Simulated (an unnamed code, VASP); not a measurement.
# Cross-check of Co36H between VASP and the unnamed code

One calculation is typed for both programs; each brings its own data sets and cutoff. How far apart do they land? The structure shown is the end of the VASP relaxation below.

Main program and level: unnamed code; plane waves, with VASP 6.6.1 beside it; single point at PBEsol.

### Step 1. The starting structure

The cell holds 37 atoms: 36 Co and 1 H. Cell: a = 7.359 Å, b = 7.359 Å, c = 7.912 Å, α = 90.0°, β = 90.0°, γ = 120.0°. It derives from Co. Nearest the centre at fractional (0.222, 0.111, 0.125): H37 at 0.00 Å, Co1 at 1.76 Å, Co19 at 1.76 Å, Co23 at 1.76 Å, Co7 at 1.76 Å, Co9 at 1.76 Å, Co25 at 1.76 Å, Co35 at 3.01 Å.

### Step 2. VASP: relaxation, PBEsol

This run makes the geometry at which the two programs are then compared.

Lines of VASP's logs that name or quote its potential files are left out.

INCAR

```
SYSTEM = Co36H
PREC = Normal
ENCUT = 300
EDIFF = 1E-05
NELM = 120
ISMEAR = 1
SIGMA = 0.2
LREAL = Auto
ALGO = Fast
GGA = PS
NBANDS = 234
ISPIN = 2
MAGMOM = 2 2 2 2 2 2 2 2 2 2 2 2 2 2 2 2 2 2 2 2 2 2 2 2 2 2 2 2 2 2 2 2 2 2 2 2 0
LASPH = .TRUE.
LMAXMIX = 4
LORBIT = 11
LWAVE = .FALSE.
LCHARG = .TRUE.
KPAR = 4
NCORE = 2
IBRION = 2
NSW = 50
ISIF = 2
EDIFFG = -0.03
POTIM = 0.4
MAXMIX = 40
ISYM = 2
```

POSCAR

```
Co36H
1.0
    7.3594550337      0.0000000000      0.0000000000
   -3.6797275170      6.3734750172      0.0000000000
    0.0000000000      0.0000000000      7.9121717524
Co H
36 1
Direct
    0.0000000000      0.0000000000      0.0000000000
    0.0000000000      0.0000000000      0.5000000000
    0.0000000000      0.3333333300      0.0000000000
    0.0000000000      0.3333333300      0.5000000000
    0.0000000000      0.6666666700      0.0000000000
    0.0000000000      0.6666666700      0.5000000000
    0.3333333300      0.0000000000      0.0000000000
    0.3333333300      0.0000000000      0.5000000000
    0.3333333300      0.3333333300      0.0000000000
    0.3333333300      0.3333333300      0.5000000000
    0.3333333300      0.6666666700      0.0000000000
    0.3333333300      0.6666666700      0.5000000000
    0.6666666700      0.0000000000      0.0000000000
    0.6666666700      0.0000000000      0.5000000000
    0.6666666700      0.3333333300      0.0000000000
    0.6666666700      0.3333333300      0.5000000000
    0.6666666700      0.6666666700      0.0000000000
    0.6666666700      0.6666666700      0.5000000000
    0.1111111100      0.2222222200      0.2500000000
    0.1111111100      0.2222222200      0.7500000000
    0.1111111100      0.5555555600      0.2500000000
    0.1111111100      0.5555555600      0.7500000000
    0.1111111100      0.8888888900      0.2500000000
    0.1111111100      0.8888888900      0.7500000000
    0.4444444400      0.2222222200      0.2500000000
    0.4444444400      0.2222222200      0.7500000000
    0.4444444400      0.5555555600      0.2500000000
    0.4444444400      0.5555555600      0.7500000000
    0.4444444400      0.8888888900      0.2500000000
    0.4444444400      0.8888888900      0.7500000000
    0.7777777800      0.2222222200      0.2500000000
    0.7777777800      0.2222222200      0.7500000000
    0.7777777800      0.5555555600      0.2500000000
    0.7777777800      0.5555555600      0.7500000000
    0.7777777800      0.8888888900      0.2500000000
    0.7777777800      0.8888888900      0.7500000000
    0.2222222200      0.1111111100      0.1250000000
```

KPOINTS

```
Automatic mesh
0
Gamma
5 5 4
0 0 0
```

PAW data sets: Co and H (PBE family, release 64).

Launch:

```console
mpirun -np 8 vasp_std
```

Numbers of over 12 decimals in the logs are rounded to 6 here.

Output:

```text
[banner, memory and clock lines left out]
running    8 mpi-ranks, on    1 nodes
[...]
|                                                                             |
|               ----> ADVICE to this user running VASP <----                  |
|                                                                             |
|     You enforced a specific xc type in the INCAR file but a different       |
|     [... a line on the potential file left out ...]
|     I HOPE YOU KNOW WHAT YOU ARE DOING!                                     |
|                                                                             |

 LDA part: xc-table for (Slater+PW92), standard interpolation
 POSCAR, INCAR and KPOINTS ok, starting setup
[...]
entering main loop
       N       E                     dE             d eps       ncg     rms          rms(c)
DAV:   1     0.214116148608E+04    0.21412E+04   -0.88275E+04 15912   0.125E+03
DAV:   2    -0.726117699180E+02   -0.22138E+04   -0.20513E+04 15912   0.317E+02
DAV:   3    -0.316234088561E+03   -0.24362E+03   -0.19569E+03 15918   0.132E+02
DAV:   4    -0.325791214780E+03   -0.95571E+01   -0.94189E+01 16966   0.318E+01
[...]
RMM:  19    -0.282220812398E+03   -0.29660E-04   -0.19679E-04 18385   0.277E-02    0.352E-02
RMM:  20    -0.282220829377E+03   -0.16979E-04   -0.35028E-05 11669   0.135E-02    0.254E-02
RMM:  21    -0.282220833417E+03   -0.40396E-05   -0.11492E-05  9704   0.995E-03
   1 F= -.28222083E+03 E0= -.28222817E+03  d E =-.282221E+03  mag=    56.4209
[... from here on, the cycles between the ionic steps are left out ...]
   2 F= -.28230347E+03 E0= -.28231064E+03  d E =-.826329E-01  mag=    56.4232
   3 F= -.28230619E+03 E0= -.28231327E+03  d E =-.853517E-01  mag=    56.4242
   4 F= -.28230768E+03 E0= -.28231474E+03  d E =-.149524E-02  mag=    56.4242
 trial-energy change:   -0.001495  1 .order   -0.001466   -0.002112   -0.000819
 step:   1.7063(harm=  1.7063)  dis= 0.00377  next Energy=  -282.307911 (dE=-0.173E-02)
 reached required accuracy - stopping structural energy minimisation
```

Hardware: 8 MPI ranks of Intel Xeon Platinum 8559C (Emerald Rapids), shared host.

From OUTCAR (step 2):

```text
  Total        3.9241878      3.9241878      3.2643590     -0.0000000      0.0000000      0.0000000
  in kB       16.9411432     16.9411432     14.0925909     -0.0000000      0.0000000      0.0000000
  external PRESSURE =      15.9916258 kB  Pullay stress =       0.0000000 kB

 POSITION                                       TOTAL-FORCE (eV/Angst)
 -----------------------------------------------------------------------------------
      3.65357      6.35837      7.89102         0.005088      0.002938     -0.008913
      3.67732      6.37208      3.95836        -0.009546     -0.005512      0.005499
      6.12790      2.12737      7.90940        -0.006511      0.003759     -0.010894
      6.13174      2.12515      3.95621        -0.019256      0.011118      0.019738
      4.90630      4.24323      7.90940         0.000000     -0.007518     -0.010894
      4.90630      4.24767      3.95621         0.000000     -0.022235      0.019738
     -1.20041      6.35837      7.89102        -0.005088      0.002938     -0.008913
     -1.22416      6.37208      3.95836         0.009546     -0.005512      0.005499
      1.22658      2.15470      7.89102         0.000000     -0.005875     -0.008913
      1.22658      2.12728      3.95836        -0.000000      0.011023      0.005499
     -0.00021      4.24886      7.91208        -0.000788     -0.000455      0.000069
      0.00004      4.24901      3.95573        -0.006582     -0.003800     -0.004223
      4.90630      0.00024      7.91208        -0.000000      0.000909      0.000069
      1.22658      6.37342      3.95573        -0.000000      0.007600     -0.004223
[...]
-----------------------------------------------------------------------------------
    total drift:                                0.002361      0.001560     -0.000034

  FREE ENERGIE OF THE ION-ELECTRON SYSTEM (eV)
  ---------------------------------------------------
  free  energy   TOTEN  =      -282.3076803885 eV

  energy  without entropy=     -282.3288504947  energy(sigma->0) =     -282.31473709

 reached required accuracy - stopping structural energy minimisation

 magnetization (x)
# of ion       s       p       d       tot
------------------------------------------
    1       -0.015  -0.048   1.564   1.501
    2       -0.014  -0.052   1.659   1.594
    3       -0.014  -0.051   1.667   1.602
    4       -0.014  -0.051   1.647   1.582
    5       -0.014  -0.051   1.667   1.602
    6       -0.014  -0.051   1.647   1.582
    7       -0.015  -0.048   1.564   1.501
    8       -0.014  -0.052   1.659   1.594
    9       -0.015  -0.048   1.564   1.501
   10       -0.014  -0.052   1.659   1.594
   11       -0.014  -0.051   1.644   1.578
   12       -0.014  -0.051   1.653   1.587
   13       -0.014  -0.051   1.644   1.578
[...]
--------------------------------------------------
tot         -0.537  -1.833  59.012  56.643

[... 1 further part left out ...]
```

The magnetic state follows from one typed start and may not be the lowest. The PAW data sets were made with PBE, which is usual practice but a small mismatch for other functionals. The run keeps the 12 symmetry operations of its start, so it cannot find a distortion of lower symmetry.

(Continued in part 2 of 2.)

[Lines on the potential files, build, host, timing and source positions are cut from VASP's logs without a mark.]

[Logs are printed without paths, hosts, clocks, repeated set-up lines and the standing remarks that a program may print on its own settings, such as how far it seeks lower states.]

[Hosts, paths, dates, database ids (printed as entryN), source tags and the programs' standing remarks are cut or masked in the printed files.]
